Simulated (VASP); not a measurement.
# Sr2TeS (P-4m2) in VASP: single point with PBEsol

Aim: the single point of Sr2TeS with PBEsol.

Everything below comes from runs of VASP 6.6.1. Logs are shortened: lines on timing, memory, paths and dates and some standing lists are left out, and cuts for length are marked.

## Step 1: The crystal as given

It takes space group P-4m2 (No. 115, tetragonal). Conventional cell: a = 5.564 Å, b = 5.564 Å, c = 4.428 Å, α = 90.00°, β = 90.00°, γ = 90.00°. S (site symmetry -4m2) has 4 Sr at 2.83 Å as nearest neighbours. Te (site symmetry -4m2) has 4 Sr at 3.27 Å as nearest neighbours. Around Sr (site symmetry 2mm) lie 2 S at 2.83 Å.

The cell was built by a generator and needn't be a form met in nature.

## Step 2: Single point, PBEsol

File INCAR:

```
PREC = Accurate
ENCUT = 520
EDIFF = 1E-7
ISMEAR = 0
SIGMA = 0.01
LREAL = False
LASPH = True
NELM = 60
ALGO = Normal
ISIF = 2
LWAVE = False
LCHARG = False
GGA = PS
NBANDS = 24
```

File KPOINTS:

```
Automatic mesh
0
Gamma
  4 4 6
```

File POSCAR:

```
Sr2TeS
1.0
    5.5644750390      0.0000000000      0.0000000000
    0.0000000000      5.5644750390      0.0000000000
    0.0000000000      0.0000000000      4.4281605550
S Te Sr
1 1 2
Direct
    0.0000000000      0.0000000000      0.0000000000
    0.5000000000      0.5000000000      0.5000000000
    0.0000000000      0.5000000000      0.1109482390
    0.5000000000      0.0000000000      0.8890517610
```

Potentials or basis: VASP PAW PBE potentials, release 64 (S, Te, Sr_sv).

On the command line:

```sh
$ cat potpaw_PBE.64/S/POTCAR potpaw_PBE.64/Te/POTCAR potpaw_PBE.64/Sr_sv/POTCAR > POTCAR
$ mpirun -np 1 vasp_std > vasp.out
```

OUTCAR:

```text
PREC = Accurate
   ENCUT = 520
   EDIFF = 1E-7
   ISMEAR = 0
   LREAL = False
   LASPH = True
   NELM = 60
   ISIF = 2
   GGA = PS

 ion  position               nearest neighbor table
   1  0.000  0.000  0.000-   3 2.83   4 2.83   3 2.83   4 2.83
   2  0.500  0.500  0.500-   3 3.27   4 3.27   4 3.27   3 3.27   3 3.88   4 3.88   3 3.88   4 3.88

   3  0.000  0.500  0.111-   1 2.83   1 2.83   2 3.27   2 3.27   2 3.88   2 3.88   4 4.06   4 4.06
                             4 4.06   4 4.06
   4  0.500  0.000  0.889-   1 2.83   1 2.83   2 3.27   2 3.27   2 3.88   2 3.88   3 4.06   3 4.06
                             3 4.06   3 4.06

  LATTYP: Found a simple tetragonal cell.
 ALAT       =     5.5644750390
 C/A-ratio  =     0.7957912515

  Lattice vectors:

 A1 = (   5.5644750390,   0.0000000000,   0.0000000000)
 A2 = (   0.0000000000,   5.5644750390,   0.0000000000)
 A3 = (   0.0000000000,   0.0000000000,   4.4281605550)

Analysis of symmetry for initial positions (statically):
=====================================================================
 Subroutine PRICEL returns:
 Original cell was already a primitive cell.

 Routine SETGRP: Setting up the symmetry group for a
 simple tetragonal supercell.

 Subroutine GETGRP returns: Found  8 space group operations
 (whereof  8 operations were pure point group operations)
 out of a pool of 16 trial point group operations.

The static configuration has the point symmetry D_2d.

Analysis of symmetry for dynamics (positions and initial velocities):
=====================================================================
 Subroutine PRICEL returns:
 Original cell was already a primitive cell.

 Routine SETGRP: Setting up the symmetry group for a
 simple tetragonal supercell.

 Subroutine GETGRP returns: Found  8 space group operations
 (whereof  8 operations were pure point group operations)
 out of a pool of 16 trial point group operations.

The dynamic configuration has the point symmetry D_2d.

 Subroutine INISYM returns: Found  8 space group operations
 (whereof  8 operations are pure point group operations),
 and found     1 'primitive' translations

----------------------------------------------------------------------------------------

                                     Primitive cell

  volume of cell :     137.1108

  direct lattice vectors                    reciprocal lattice vectors
     5.564475039  0.000000000  0.000000000     0.179711472  0.000000000  0.000000000
     0.000000000  5.564475039  0.000000000     0.000000000  0.179711472  0.000000000
     0.000000000  0.000000000  4.428160555     0.000000000  0.000000000  0.225827403

  length of vectors
     5.564475039  5.564475039  4.428160555     0.179711472  0.179711472  0.225827403

  position of ions in fractional coordinates (direct lattice)
     0.000000000  0.000000000  0.000000000
     0.500000000  0.500000000  0.500000000
     0.000000000  0.500000000  0.110948239
     0.500000000  0.000000000  0.889051761

  ion indices of the primitive-cell ions
   primitive index   ion index
                 1           1
                 2           2
                 3           3
                 4           4

----------------------------------------------------------------------------------------

 KPOINTS: Automatic mesh

Automatic generation of k-mesh.
 Grid dimensions read from file:
 generate k-points for:    4    4    6

 Generating k-lattice:

  Cartesian coordinates                     Fractional coordinates (reciprocal lattice)
     0.044927868  0.000000000  0.000000000     0.250000000  0.000000000  0.000000000
     0.000000000  0.044927868  0.000000000     0.000000000  0.250000000  0.000000000
     0.000000000  0.000000000  0.037637901     0.000000000  0.000000000  0.166666667

  Length of vectors
     0.044927868  0.044927868  0.037637901

  Shift w.r.t. Gamma in fractional coordinates (k-lattice)
     0.000000000  0.000000000  0.000000000

 Subroutine IBZKPT returns following result:
 ===========================================

 Found     24 irreducible k-points:

 Following reciprocal coordinates:
            Coordinates               Weight
  0.000000  0.000000  0.000000      1.000000
  0.250000  0.000000  0.000000      4.000000
  0.500000  0.000000  0.000000      2.000000
  0.250000  0.250000  0.000000      4.000000
  0.500000  0.250000  0.000000      4.000000
  0.500000  0.500000  0.000000      1.000000
[... 16 lines left out ...]
  0.500000  0.250000  0.500000      4.000000
  0.500000  0.500000  0.500000      1.000000
   k-points           NKPTS =     24   k-points in BZ     NKDIM =     24   number of bands    NBANDS=     24
   number of dos      NEDOS =    301   number of ions     NIONS =      4
   total plane-waves  NPLWV =  63504
   dimension x,y,z NGX =    42 NGY =   42 NGZ =   36
   dimension x,y,z NGXF=    84 NGYF=   84 NGZF=   72
   ions per type =               1   1   2
   NGX,Y,Z   is equivalent  to a cutoff of  12.55, 12.55, 13.52 a.u.
   NGXF,Y,Z  is equivalent  to a cutoff of  25.10, 25.10, 27.03 a.u.
 SYSTEM =  unknown system
   PREC   = accura    normal or accurate (medium, high low for compatibility)
   ISTART =      0    job   : 0-new  1-cont  2-samecut
   ICHARG =      2    charge: 1-file 2-atom 10-const
   ISPIN  =      1    spin polarized calculation?
   LNONCOLLINEAR =      F non collinear calculations
   LSORBIT =      F    spin-orbit coupling
   LASPH  =      T    aspherical Exc in radial PAW
   ENCUT  =  520.0 eV  38.22 Ry    6.18 a.u.  10.35 10.35  8.23*2*pi/ulx,y,z
   NELM   =     60;   NELMIN=  2; NELMDL= -5     # of ELM steps
   EDIFF  = 0.1E-06   stopping-criterion for ELM
   LREAL  =      F    real-space projection
   EDIFFG = 0.1E-05   stopping-criterion for IOM
   NSW    =      0    number of steps for IOM
   IBRION =     -1    ionic relax: 0-MD 1-quasi-New 2-CG
   NFREE  =      0    steps in history (QN), initial steepest desc. (CG)
   ISIF   =      2    stress and relaxation
   ISYM   =      2    0-nonsym 1-usesym 2-fastsym
   POTIM  = 0.5000    time-step for ionic-motion
   TEBEG  =    0.0;   TEEND  =   0.0 temperature during run
   PSTRESS=    0.0 pullay stress
   NELECT =      32.0000    total number of electrons
   NUPDOWN=      -1.0000    fix difference up-down
   EMIN   =  10.00;   EMAX   =-10.00  energy-range for DOS
   EFERMI =   0.00;   METHOD = LEGACY
   ISMEAR =     0;   SIGMA  =   0.01  broadening in eV -4-tet -1-fermi 0-gaus
   EFERMI_NEDOS =   21; number of points for ismear=-14 and -15
   IALGO  =     38    algorithm
   IMIX   =      4    mixing-type and parameters
     AMIX     =   0.40;   BMIX     =  1.00
     AMIX_MAG =   1.60;   BMIX_MAG =  1.00
  volume/ion in A,a.u.               =      34.28       231.32
  Fermi-wavevector in a.u.,A,eV,Ry     =   1.007939  1.904728 13.822716  1.015941
  Thomas-Fermi vector in A             =   2.140775
   LORBIT       =      0    0 simple, 1 ext, 2 COOP (PROOUT), +10 PAW based schemes
   GGA     = PS    functional components
   LHFCALC =     F    Hartree Fock is set to
   AEXX    =    0.0000 exact exchange contribution
   IVDW    =     0    specifies the selected vdW correction
   LEPSILON=     F    determine dielectric tensor
   LRPA    =     F    only Hartree local field effects (RPA)
 non-spin polarized calculation
 Gauss-broadening in eV      SIGMA  =   0.01
  energy-cutoff  :      520.00
  volume of cell :      137.11
 maximum number of plane-waves:      3720
 NGX is ok and might be reduce to    42
   NGX = 21   NGY = 21   NGZ = 17

 number of electron      32.0000003 magnetization

 Free energy of the ion-electron system (eV)
  ---------------------------------------------------
  ext. energy  EPLUGINS =         0.00000000
  ---------------------------------------------------
  free energy    TOTEN  =       -18.35510043 eV

  energy without entropy =      -18.35510043  energy(sigma->0) =      -18.35510043

 E-fermi :   2.1550     XC(G=0):  -8.5386

 val. band max:        2.0656033831   @ k =   0.0000   0.0000   0.0000
 cond. band min:       4.0995524704   @ k =   0.0000   0.0000   0.0000
 fundamental gap:      2.0339490873
 Fermi energy:         2.1550059107

 k-point     1 :       0.0000    0.0000    0.0000
  band No.  band energies     occupation
      1     -32.2710      2.00000
      2     -32.2482      2.00000
      3     -14.4318      2.00000
      4     -14.4318      2.00000
      5     -14.3578      2.00000
      6     -14.3542      2.00000
[... 16 lines left out ...]
     23       7.8913      0.00000
     24       7.8914      0.00000

 k-point     2 :       0.2500    0.0000    0.0000
  band No.  band energies     occupation
      1     -32.2675      2.00000
      2     -32.2514      2.00000
      3     -14.4364      2.00000
      4     -14.4097      2.00000
      5     -14.3660      2.00000
      6     -14.3486      2.00000
[... 16 lines left out ...]
     23       7.5058      0.00000
     24       7.6948      0.00000

 k-point     3 :       0.5000    0.0000    0.0000
  band No.  band energies     occupation
      1     -32.2594      2.00000
      2     -32.2592      2.00000
      3     -14.4163      2.00000
      4     -14.4064      2.00000
      5     -14.3782      2.00000
      6     -14.3451      2.00000
[... 16 lines left out ...]
     23       7.5267      0.00000
     24       8.1618      0.00000
[... 514 lines left out ...]
 k-point    23 :       0.5000    0.2500    0.5000
  band No.  band energies     occupation
      1     -32.2562      2.00000
      2     -32.2561      2.00000
      3     -14.4910      2.00000
      4     -14.4648      2.00000
      5     -14.4173      2.00000
      6     -14.4117      2.00000
[... 16 lines left out ...]
     23       8.4139      0.00000
     24       8.6087      0.00000

 k-point    24 :       0.5000    0.5000    0.5000
  band No.  band energies     occupation
      1     -32.2560      2.00000
      2     -32.2560      2.00000
      3     -14.5399      2.00000
      4     -14.4720      2.00000
      5     -14.4295      2.00000
      6     -14.4295      2.00000
[... 16 lines left out ...]
     23       8.2941      0.00000
     24       8.2941      0.00000

------------------------ aborting loop because EDIFF is reached ----------------------------------------

  FORCE on cell =-STRESS in cart. coord.  units (eV):
  Direction    XX          YY          ZZ          XY          YZ          ZX
  --------------------------------------------------------------------------------------
  -------------------------------------------------------------------------------------
  Total        0.2154470      0.2154470     -0.0199502      0.0000000      0.0000000      0.0000000
  in kB        2.5175572      2.5175572     -0.2331231      0.0000000      0.0000000      0.0000000
  external PRESSURE =       1.6006638 kB  Pullay stress =       0.0000000 kB

 VOLUME and BASIS-vectors are now :
 -----------------------------------------------------------------------------
  energy-cutoff  :      520.00
  volume of cell :      137.11
      direct lattice vectors                 reciprocal lattice vectors
     5.564475039  0.000000000  0.000000000     0.179711472  0.000000000  0.000000000
     0.000000000  5.564475039  0.000000000     0.000000000  0.179711472  0.000000000
     0.000000000  0.000000000  4.428160555     0.000000000  0.000000000  0.225827403

 POSITION                                       TOTAL-FORCE (eV/Angst)
 -----------------------------------------------------------------------------------
      0.00000      0.00000      0.00000        -0.000000     -0.000000      0.000000
      2.78224      2.78224      2.21408        -0.000000      0.000000      0.000000
      0.00000      2.78224      0.49130         0.000000     -0.000000      0.002206
      2.78224      0.00000      3.93686        -0.000000     -0.000000     -0.002206
 -----------------------------------------------------------------------------------
    total drift:                                0.000000      0.000000     -0.000000

  FREE ENERGIE OF THE ION-ELECTRON SYSTEM (eV)
  ---------------------------------------------------
  free  energy   TOTEN  =       -18.3551004330 eV

  energy  without entropy=      -18.3551004330  energy(sigma->0) =      -18.35510043
```

Run time: 57 s. Hardware: 1 thread of Intel Xeon Platinum 8559C (Emerald Rapids), shared host; peak memory 0.29 GiB.

What came out:

- Free energy: -18.3551 eV
- Pressure: 0.2 GPa
- Band gap on the k mesh: 2.03 eV, direct

Forces in eV/Å, atoms in the order of the input:
```
S    0.000  0.000  0.000
Te   0.000  0.000  0.000
Sr   0.000  0.000  0.002
Sr   0.000  0.000 -0.002
```

Caveat: the PAW data sets were made with another functional, which shifts forces and pressure a little; spin-orbit coupling is left out, which moves the levels of the heavy elements.
